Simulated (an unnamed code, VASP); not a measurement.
# Cross-check of MoSeS between VASP and the unnamed code

Aim: how closely do two programs agree when they are given the same cell, functional and k mesh? The cell is taken from a series of runs on this material, whose earlier steps may have relaxed, scaled, displaced or heated it; both programs get it as it stands.

Method: plane waves, with VASP 6.6.1 beside it; PBEsol, in the unnamed code.

### Step 1. Starting point

The cell holds 3 atoms: 1 Mo, 1 S and 1 Se. Its edges and angles: a = 3.363 Å, b = 3.363 Å, c = 30.400 Å, α = 90.0°, β = 90.0°, γ = 120.0°. Vacuum lies along c.

### Step 2. VASP: zone-centre phonons, PBEsol

Second derivatives magnify differences that forces hide, and they need a tight electronic threshold.

Lines of VASP's logs that name or quote its potential files are left out.

Input file INCAR:

```
SYSTEM = MoSeS
PREC = Accurate
ENCUT = 500
EDIFF = 1E-08
NELM = 120
ISMEAR = 0
SIGMA = 0.01
LREAL = .FALSE.
ALGO = Normal
GGA = PS
NBANDS = 19
LASPH = .TRUE.
LORBIT = 11
LWAVE = .FALSE.
LCHARG = .FALSE.
ISIF = 2
IBRION = 8
GGA_COMPAT = .FALSE.
EFERMI = MIDGAP
NELMDL = -8
KPAR = 2
```

Input file POSCAR:

```
MoSeS
1.0
    3.3632635976      0.0000000000      0.0000000000
   -1.6816317988      2.9126717151      0.0000000000
    0.0000000000      0.0000000000     30.4000000000
Mo S Se
1 1 1
Direct
    0.3333333333      0.6666666667      0.3297120774
    0.6666666666      0.3333333334      0.3781670908
    0.6666666666      0.3333333334      0.2756734632
```

Input file KPOINTS:

```
Automatic mesh
0
Gamma
12 12 1
0 0 0
```

PAW data sets: Mo_sv, S and Se (PBE family, release 64).

Command:

```console
$ mpirun -np 2 vasp_std
```

Numbers of over 12 decimals in the logs are rounded to 6 here.

Log:

```text
[banner, memory and clock lines left out]
running    2 mpi-ranks, on    1 nodes
 distrk:  each k-point on    1 cores,    2 groups
 distr:  one band on    1 cores,    1 groups

 POSCAR found type information on POSCAR MoS Se
 POSCAR found :  3 types and       3 ions
|                                                                             |
|               ----> ADVICE to this user running VASP <----                  |
|                                                                             |
|     You enforced a specific xc type in the INCAR file but a different       |
|     [... a line on the potential file left out ...]
|     I HOPE YOU KNOW WHAT YOU ARE DOING!                                     |
|                                                                             |

 LDA part: xc-table for (Slater+PW92), standard interpolation
 POSCAR, INCAR and KPOINTS ok, starting setup
 FFT: planning ... GRIDC
 FFT: planning ... GRID_SOFT
 FFT: planning ... GRID
 WAVECAR not read
 entering main loop
       N       E                     dE             d eps       ncg     rms          rms(c)
DAV:   1     0.147528895946E+03    0.14753E+03   -0.12298E+04  1010   0.975E+02
DAV:   2    -0.102130829273E+02   -0.15774E+03   -0.15391E+03  1021   0.207E+02
DAV:   3    -0.235664830875E+02   -0.13353E+02   -0.13304E+02   995   0.561E+01
DAV:   4    -0.237398178361E+02   -0.17333E+00   -0.17264E+00   917   0.705E+00
DAV:   5    -0.237430967727E+02   -0.32789E-02   -0.32782E-02   964   0.966E-01
DAV:   6    -0.237432097449E+02   -0.11297E-03   -0.11297E-03   979   0.165E-01
DAV:   7    -0.237432148397E+02   -0.50948E-05   -0.50945E-05   981   0.317E-02
DAV:   8    -0.237432151217E+02   -0.28197E-06   -0.28159E-06   995   0.695E-03    0.197E+01
DAV:   9    -0.227450458587E+02    0.99817E+00   -0.12312E+01   774   0.205E+01    0.692E+00
DAV:  10    -0.225111497320E+02    0.23390E+00   -0.63529E+00   799   0.140E+01    0.520E+00
DAV:  11    -0.222910723131E+02    0.22008E+00   -0.11739E+00   802   0.632E+00    0.121E+00
DAV:  12    -0.222899991496E+02    0.10732E-02   -0.42634E-02   936   0.125E+00    0.688E-01
DAV:  13    -0.222868623154E+02    0.31368E-02   -0.18948E-02   839   0.852E-01    0.136E-01
DAV:  14    -0.222864682982E+02    0.39402E-03   -0.87310E-04   831   0.195E-01    0.441E-02
[...]
DAV:  24    -0.222869027661E+02   -0.46573E-05   -0.10305E-07   751   0.909E-04    0.556E-04
DAV:  25    -0.222869049510E+02   -0.21848E-05   -0.35615E-08   840   0.478E-04    0.165E-04
DAV:  26    -0.222869062596E+02   -0.13087E-05   -0.17978E-08   786   0.411E-04    0.120E-04
DAV:  27    -0.222869067198E+02   -0.46020E-06   -0.10456E-09   760   0.154E-04    0.128E-04
DAV:  28    -0.222869068463E+02   -0.12648E-06    0.27350E-09   590   0.911E-05    0.386E-05
DAV:  29    -0.222869069000E+02   -0.53647E-07    0.28330E-09   537   0.498E-05    0.210E-05
DAV:  30    -0.222869069118E+02   -0.11870E-07    0.30189E-09   493   0.258E-05    0.792E-06
DAV:  31    -0.222869069142E+02   -0.23983E-08    0.30365E-09   511   0.153E-05
   1 F= -.22286907E+02 E0= -.22286907E+02  d E =0.000000E+00
 Linear response reoptimize wavefunctions to high precision
DAV:   1    -0.222869069152E+02   -0.90631E-09    0.30537E-09   495   0.975E-06
DAV:   2    -0.222869069151E+02    0.16371E-10    0.30462E-09   514   0.351E-06
DAV:   3    -0.222869069152E+02   -0.20009E-10    0.30564E-09   505   0.149E-06
 Linear response DOF=           6
 Linear response progress:
  Degree of freedom:   1/  6
       N       E                     dE             d eps       ncg     rms          rms(c)
RMM:   1    -0.781909466215E+00   -0.78191E+00    0.37449E+00  2998   0.206E+01
RMM:   2    -0.577183287460E+00    0.20473E+00   -0.29127E-01  4232   0.370E+00    0.173E-01
RMM:   3    -0.576532559835E+00    0.65073E-03   -0.78771E-03  5684   0.559E-01    0.939E-02
RMM:   4    -0.575579966185E+00    0.95259E-03   -0.74159E-04  6414   0.170E-01    0.336E-02
RMM:   5    -0.575423403921E+00    0.15656E-03   -0.94481E-05  6596   0.520E-02    0.613E-03
[...]
RMM:   9    -0.575531022575E+00    0.35450E-05   -0.11897E-05  6425   0.206E-03    0.158E-04
RMM:  10    -0.575534284785E+00   -0.32622E-05   -0.64806E-06  6086   0.111E-03    0.726E-05
RMM:  11    -0.575536158468E+00   -0.18737E-05   -0.37606E-06  6447   0.648E-04    0.183E-05
RMM:  12    -0.575536547036E+00   -0.38857E-06   -0.21776E-06  7081   0.341E-04    0.972E-06
RMM:  13    -0.575536735953E+00   -0.18892E-06   -0.11914E-06  6949   0.188E-04    0.387E-06
RMM:  14    -0.575536704203E+00    0.31750E-07   -0.70854E-07  6492   0.111E-04    0.463E-06
RMM:  15    -0.575536842361E+00   -0.13816E-06   -0.44563E-07  6348   0.744E-05    0.170E-06
RMM:  16    -0.575536855834E+00   -0.13472E-07   -0.26422E-07  6939   0.444E-05    0.234E-06
RMM:  17    -0.575536924320E+00   -0.68487E-07   -0.15186E-07  6432   0.319E-05    0.571E-07
RMM:  18    -0.575536920556E+00    0.37644E-08   -0.90355E-08  6186   0.205E-05    0.109E-06
 first order change of Fermi-energy  -0.40138E-03
 force on displaced ion       1 direction 1 : -16.963  -0.000   0.000
 Linear response progress:
  Degree of freedom:   2/  6
       N       E                     dE             d eps       ncg     rms          rms(c)
RMM:   1    -0.935095118127E+00   -0.93510E+00    0.42629E+00   798   0.208E+01
[...]
RMM:   2    -0.949478867986E-01    0.15794E-01   -0.12945E-02  4658   0.565E-01    0.125E-01
RMM:   3    -0.953086735269E-01   -0.36079E-03   -0.47875E-04  4774   0.127E-01    0.707E-02
RMM:   4    -0.955397526922E-01   -0.23108E-03   -0.64163E-05  4893   0.485E-02    0.146E-02
RMM:   5    -0.955253923422E-01    0.14360E-04   -0.30753E-06  5234   0.106E-02    0.591E-03
RMM:   6    -0.955081688481E-01    0.17223E-04   -0.34242E-07  5043   0.366E-03    0.213E-03
RMM:   7    -0.955174868917E-01   -0.93180E-05   -0.17244E-07  4898   0.144E-03    0.515E-04
RMM:   8    -0.955168100179E-01    0.67687E-06    0.97900E-08  5216   0.356E-04    0.176E-04
RMM:   9    -0.955163118870E-01    0.49813E-06   -0.23272E-08  5091   0.104E-04    0.740E-05
RMM:  10    -0.955156856246E-01    0.62626E-06   -0.16000E-08  4843   0.941E-05    0.176E-05
RMM:  11    -0.955158221215E-01   -0.13650E-06   -0.51548E-08  5456   0.280E-05    0.611E-06
RMM:  12    -0.955158761913E-01   -0.54070E-07    0.95114E-09  5083   0.158E-05    0.134E-06
RMM:  13    -0.955158677504E-01    0.84408E-08    0.88497E-09  5011   0.873E-06    0.787E-07
 first order change of Fermi-energy   0.17485E-03
 force on displaced ion       2 direction 1 :  -8.509  -0.000   0.000
 Linear response progress:
  Degree of freedom:   4/  6
       N       E                     dE             d eps       ncg     rms          rms(c)
RMM:   1    -0.164216272345E+00   -0.16422E+00   -0.10140E-01  1787   0.180E+00
RMM:   2    -0.148775242299E+00    0.15441E-01   -0.14620E-02  1196   0.581E-01    0.294E-01
RMM:   3    -0.148853172167E+00   -0.77930E-04   -0.10884E-03  1143   0.173E-01    0.212E-01
RMM:   4    -0.148995307865E+00   -0.14214E-03   -0.36315E-04  1112   0.107E-01    0.572E-02
RMM:   5    -0.148944365485E+00    0.50942E-04   -0.17870E-04  1092   0.795E-02    0.281E-02
RMM:   6    -0.148967244057E+00   -0.22879E-04   -0.10757E-05  1169   0.213E-02    0.636E-03
RMM:   7    -0.148975197323E+00   -0.79533E-05   -0.87521E-07  1282   0.576E-03    0.269E-03
RMM:   8    -0.148978674305E+00   -0.34770E-05   -0.13116E-07  1236   0.159E-03    0.832E-04
RMM:   9    -0.148980302763E+00   -0.16285E-05   -0.33552E-08  1168   0.105E-03    0.418E-04
RMM:  10    -0.148982666168E+00   -0.23634E-05   -0.13525E-08  1252   0.464E-04    0.210E-04
RMM:  11    -0.148985062523E+00   -0.23964E-05   -0.16434E-08  1208   0.377E-04    0.154E-04
RMM:  12    -0.148986756238E+00   -0.16937E-05   -0.19328E-08  1235   0.293E-04    0.723E-05
RMM:  13    -0.148987596310E+00   -0.84007E-06   -0.45838E-08  1314   0.192E-04    0.222E-05
RMM:  14    -0.148987623919E+00   -0.27608E-07   -0.48643E-08  1305   0.876E-05    0.277E-05
RMM:  15    -0.148987645136E+00   -0.21217E-07   -0.47528E-10  1328   0.705E-05    0.637E-06
RMM:  16    -0.148987672768E+00   -0.27632E-07    0.10982E-08  1387   0.440E-05    0.404E-06
RMM:  17    -0.148987699183E+00   -0.26416E-07    0.16769E-08  1331   0.324E-05    0.491E-06
RMM:  18    -0.148987707567E+00   -0.83838E-08    0.70570E-09  1283   0.228E-05    0.119E-06
 first order change of Fermi-energy  -0.24439E+00
 force on displaced ion       2 direction 3 :  -0.000  -0.000 -15.527
 Linear response progress:
  Degree of freedom:   5/  6
       N       E                     dE             d eps       ncg     rms          rms(c)
RMM:   1    -0.775924845145E-01   -0.77592E-01   -0.16579E-02  6909   0.128E+00
RMM:   2    -0.709789334094E-01    0.66136E-02   -0.68420E-03  4668   0.373E-01    0.885E-02
RMM:   3    -0.711098681793E-01   -0.13093E-03   -0.43102E-04  4917   0.771E-02    0.525E-02
RMM:   4    -0.712470018354E-01   -0.13713E-03   -0.58175E-05  4854   0.426E-02    0.707E-03
RMM:   5    -0.712221196960E-01    0.24882E-04   -0.56060E-06  5193   0.101E-02    0.209E-03
RMM:   6    -0.712195248051E-01    0.25949E-05   -0.19470E-07  5437   0.267E-03    0.718E-04
RMM:   7    -0.712212085065E-01   -0.16837E-05   -0.16250E-08  5058   0.698E-04    0.142E-04
RMM:   8    -0.712213893226E-01   -0.18082E-06    0.23031E-08  5115   0.229E-04    0.665E-05
RMM:   9    -0.712214225568E-01   -0.33234E-07    0.18302E-08  5148   0.935E-05    0.322E-05
RMM:  10    -0.712214428670E-01   -0.20310E-07   -0.27548E-09  5316   0.515E-05    0.514E-06
RMM:  11    -0.712214555215E-01   -0.12654E-07   -0.20918E-09  5408   0.148E-05    0.254E-06
RMM:  12    -0.712214628685E-01   -0.73470E-08   -0.51479E-09  4995   0.974E-06    0.622E-07
 first order change of Fermi-energy   0.17136E-03
 force on displaced ion       3 direction 1 :  -7.903  -0.000  -0.000
 Linear response progress:
  Degree of freedom:   6/  6
       N       E                     dE             d eps       ncg     rms          rms(c)
RMM:   1    -0.134417485231E+00   -0.13442E+00   -0.37525E-03  1792   0.134E+00
RMM:   2    -0.126061847313E+00    0.83556E-02   -0.75232E-03  1196   0.392E-01    0.220E-01
RMM:   3    -0.125964539201E+00    0.97308E-04   -0.10269E-03  1176   0.132E-01    0.179E-01
RMM:   4    -0.125997573855E+00   -0.33035E-04   -0.24149E-04  1130   0.885E-02    0.505E-02
RMM:   5    -0.125989998085E+00    0.75758E-05   -0.89283E-05  1113   0.582E-02    0.130E-02
RMM:   6    -0.125995014901E+00   -0.50168E-05   -0.59086E-06  1208   0.150E-02    0.597E-03
RMM:   7    -0.126001547162E+00   -0.65323E-05   -0.12682E-06  1226   0.641E-03    0.240E-03
RMM:   8    -0.126003706345E+00   -0.21592E-05   -0.36649E-07  1162   0.254E-03    0.599E-04
RMM:   9    -0.126007997772E+00   -0.42914E-05   -0.41982E-08  1281   0.944E-04    0.292E-04
RMM:  10    -0.126011147643E+00   -0.31499E-05   -0.20890E-08  1195   0.529E-04    0.204E-04
RMM:  11    -0.126015824150E+00   -0.46765E-05   -0.46813E-08  1265   0.675E-04    0.147E-04
RMM:  12    -0.126016529138E+00   -0.70499E-06    0.79814E-09  1288   0.346E-04    0.551E-05
RMM:  13    -0.126016896424E+00   -0.36729E-06   -0.80827E-08  1289   0.136E-04    0.401E-05
RMM:  14    -0.126016994569E+00   -0.98146E-07   -0.56724E-08  1387   0.170E-04    0.142E-05
RMM:  15    -0.126017008444E+00   -0.13875E-07   -0.60630E-08  1312   0.606E-05    0.865E-06
RMM:  16    -0.126017042024E+00   -0.33580E-07    0.60499E-09  1359   0.474E-05    0.706E-06
RMM:  17    -0.126017062045E+00   -0.20021E-07   -0.10849E-08  1323   0.335E-05    0.302E-06
RMM:  18    -0.126017077151E+00   -0.15106E-07    0.56245E-08  1265   0.198E-05    0.170E-06
RMM:  19    -0.126017078766E+00   -0.16145E-08    0.49359E-08  1271   0.183E-05    0.728E-07
 first order change of Fermi-energy  -0.85006E+00
 force on displaced ion       3 direction 3 :   0.000   0.000 -15.126
 Linear response finished
```

Hardware: 2 MPI ranks of Intel Xeon 6975P-C (Granite Rapids), shared host.

From OUTCAR (step 2):

```text
ion  position               nearest neighbor table
   1  0.333  0.667  0.330-   2 2.44   2 2.44   2 2.44   3 2.54   3 2.54   3 2.54
   2  0.667  0.333  0.378-   1 2.44   1 2.44   1 2.44
   3  0.667  0.333  0.276-   1 2.54   1 2.54   1 2.54

  LATTYP: Found a hexagonal cell.
 ALAT       =     3.3632635976
 C/A-ratio  =     9.0388395431

 Subroutine GETGRP returns: Found  6 space group operations
 (whereof  6 operations were pure point group operations)

The static configuration has the point symmetry C_3v.

 Found     19 irreducible k-points:

   k-points           NKPTS =     19   k-points in BZ     NKDIM =     19   number of bands    NBANDS=     19

   dimension x,y,z NGX =    28 NGY =   28 NGZ =  224
   dimension x,y,z NGXF=    56 NGYF=   56 NGZF=  448

   ENCUT  =  500.0 eV  36.75 Ry    6.06 a.u.   6.13  6.13 55.43*2*pi/ulx,y,z

   NELECT =      26.0000    total number of electrons

 k-points in reciprocal lattice and weights: Automatic mesh
   0.00000000  0.00000000  0.00000000       0.007
   0.08333333 -0.00000000  0.00000000       0.042
   0.16666667  0.00000000  0.00000000       0.042
   0.25000000  0.00000000  0.00000000       0.042
   0.33333333  0.00000000  0.00000000       0.042
   0.41666667  0.00000000  0.00000000       0.042
   0.50000000  0.00000000  0.00000000       0.021
   0.08333333  0.08333333  0.00000000       0.042
   0.16666667  0.08333333  0.00000000       0.083
[...]
0.33333333  0.25000000  0.00000000       0.083
   0.33333333  0.33333333  0.00000000       0.014

 average (electrostatic) potential at core
       1 -84.9074       2 -94.6600       3 -61.3413

  Total       -3.9515630     -3.9515630      0.0617075      0.0000000      0.0000000     -0.0000000
  in kB      -21.2595204    -21.2595204      0.3319883      0.0000000      0.0000000     -0.0000000
  external PRESSURE =     -14.0623508 kB  Pullay stress =       0.0000000 kB

  energy-cutoff  :      500.00
  volume of cell :      297.80
      direct lattice vectors                 reciprocal lattice vectors
     3.363263598  0.000000000  0.000000000     0.297330248  0.171663699  0.000000000
    -1.681631799  2.912671715  0.000000000     0.000000000  0.343327398  0.000000000
     0.000000000  0.000000000 30.400000000     0.000000000  0.000000000  0.032894737

 POSITION                                       TOTAL-FORCE (eV/Angst)
 -----------------------------------------------------------------------------------
     -0.00000      1.94178     10.02325        -0.000000     -0.000000      0.036680
      1.68163      0.97089     11.49628         0.000000     -0.000000      0.005774
      1.68163      0.97089      8.38047         0.000000      0.000000     -0.042455
 -----------------------------------------------------------------------------------
    total drift:                                0.000001     -0.000000     -0.000232

 Eigenvectors and eigenvalues of the dynamical matrix
 ----------------------------------------------------

   1 f  =   12.563331 THz    78.937738 2PiTHz  419.067621 cm-1    51.957740 meV
             X         Y         Z           dx          dy          dz
     -0.000000  1.941781 10.023247    -0.000000    0.000000   -0.568612
      1.681632  0.970891 11.496280     0.000000   -0.000000    0.815593
      1.681632  0.970891  8.380473     0.000000    0.000000    0.107184

   2 f  =    9.869734 THz    62.013369 2PiTHz  329.218897 cm-1    40.817923 meV
             X         Y         Z           dx          dy          dz
     -0.000000  1.941781 10.023247    -0.625397    0.000005    0.000000
      1.681632  0.970891 11.496280     0.751457   -0.000007   -0.000000
      1.681632  0.970891  8.380473     0.210215   -0.000002    0.000000

   3 f  =    9.869734 THz    62.013369 2PiTHz  329.218897 cm-1    40.817923 meV
             X         Y         Z           dx          dy          dz
     -0.000000  1.941781 10.023247     0.000005    0.625397   -0.000000
      1.681632  0.970891 11.496280    -0.000007   -0.751457   -0.000000
      1.681632  0.970891  8.380473    -0.000002   -0.210215   -0.000000

   4 f  =    8.612194 THz    54.112008 2PiTHz  287.271855 cm-1    35.617155 meV
             X         Y         Z           dx          dy          dz
     -0.000000  1.941781 10.023247    -0.000000   -0.000000    0.461740
      1.681632  0.970891 11.496280     0.000000   -0.000000    0.424283
      1.681632  0.970891  8.380473     0.000000    0.000000   -0.778960

   5 f  =    5.925674 THz    37.232105 2PiTHz  197.659195 cm-1    24.506606 meV
             X         Y         Z           dx          dy          dz
     -0.000000  1.941781 10.023247    -0.381522   -0.000004    0.000000
      1.681632  0.970891 11.496280    -0.529478   -0.000005   -0.000000
      1.681632  0.970891  8.380473     0.757690    0.000008    0.000000

   6 f  =    5.925674 THz    37.232105 2PiTHz  197.659195 cm-1    24.506606 meV
             X         Y         Z           dx          dy          dz
     -0.000000  1.941781 10.023247    -0.000004    0.381522   -0.000000
      1.681632  0.970891 11.496280    -0.000005    0.529478   -0.000000
      1.681632  0.970891  8.380473     0.000008   -0.757690   -0.000000

   7 f/i=    0.001971 THz     0.012384 2PiTHz    0.065742 cm-1     0.008151 meV
             X         Y         Z           dx          dy          dz
     -0.000000  1.941781 10.023247    -0.602155   -0.317378   -0.000000
      1.681632  0.970891 11.496280    -0.348244   -0.183549   -0.000000
      1.681632  0.970891  8.380473    -0.546560   -0.288076   -0.000000

   8 f/i=    0.001971 THz     0.012384 2PiTHz    0.065742 cm-1     0.008151 meV
             X         Y         Z           dx          dy          dz
     -0.000000  1.941781 10.023247    -0.317378    0.602155    0.000000
      1.681632  0.970891 11.496280    -0.183549    0.348244    0.000000
      1.681632  0.970891  8.380473    -0.288076    0.546560    0.000000

   9 f/i=    0.002410 THz     0.015141 2PiTHz    0.080381 cm-1     0.009966 meV
             X         Y         Z           dx          dy          dz
     -0.000000  1.941781 10.023247    -0.000000   -0.000000    0.680791
      1.681632  0.970891 11.496280    -0.000000   -0.000000    0.393435
      1.681632  0.970891  8.380473    -0.000000   -0.000000    0.617845

 ELASTIC MODULI CONTR FROM IONIC RELAXATION (kBar)
 Direction    XX          YY          ZZ          XY          YZ          ZX
 --------------------------------------------------------------------------------
 XX         -57.5086    -40.9043   -149.9556      0.0000     -0.0516     -0.0000
 YY         -40.9043    -57.5086   -149.9556     -0.0000      0.0516      0.0000
 ZZ        -149.9556   -149.9556   -457.2419     -0.0000      0.0000     -0.0000
 XY           0.0000     -0.0000     -0.0000     -8.3022     -0.0000     -0.4655
 YZ          -0.0516      0.0516      0.0000     -0.0000   -222.8716     -0.0000
 ZX          -0.0000      0.0000     -0.0000     -0.4655     -0.0000   -179.0174
 --------------------------------------------------------------------------------
```

This run has no spin polarisation, so a moment on Mo, if there is one, isn't seen. Energies printed during the response cycles are not total energies of the cell.

(Part 1 of 2 ends here.)

[Lines on the potential files, build, host, timing and source positions are cut from VASP's logs without a mark.]

[Logs are printed without paths, hosts, clocks, repeated set-up lines and the standing remarks that a program may print on its own settings, such as how far it seeks lower states.]

[Hosts, paths, dates, database ids (printed as entryN), source tags and the programs' standing remarks are cut or masked in the printed files.]

[VASP runs that did not converge can be left out without a line of their own.]
